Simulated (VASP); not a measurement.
```yaml
crystal:
  lattice:
    - [0.00000, 3.21367, 3.21367]
    - [3.21367, 0.00000, 3.21367]
    - [3.21367, 3.21367, 0.00000]
  atoms:
    - { symbol: Sn, position: [0.00000, 0.00000, 0.00000] }
    - { symbol: Sn, position: [0.25000, 0.25000, 0.25000] }
```

Method: PBE GGA with D4 dispersion, VASP's PBE PAW potentials (set 64) (plane waves; VASP). Numerical set-up: 520 eV cut-off, 10×10×10 Γ-centred mesh, first-order Methfessel-Paxton smearing of 0.10 eV, potentials Sn_d.

Q: The job: Sn (diamond), 2 atoms, PBE-D4, static run, 520 eV, 10×10×10 Γ-centred mesh. Roughly how much core time does it take on a busy server core?

A: About 70 core-seconds (one run on a shared machine, a rough figure). It had 47 irreducible k-points, 18 bands, up to 1816 plane waves and 13 electronic steps.

The compound is Sn in the diamond structure, grey tin, stable below 13 °C. This cell is one point of a volume scan, at 0.94 of the reference volume.
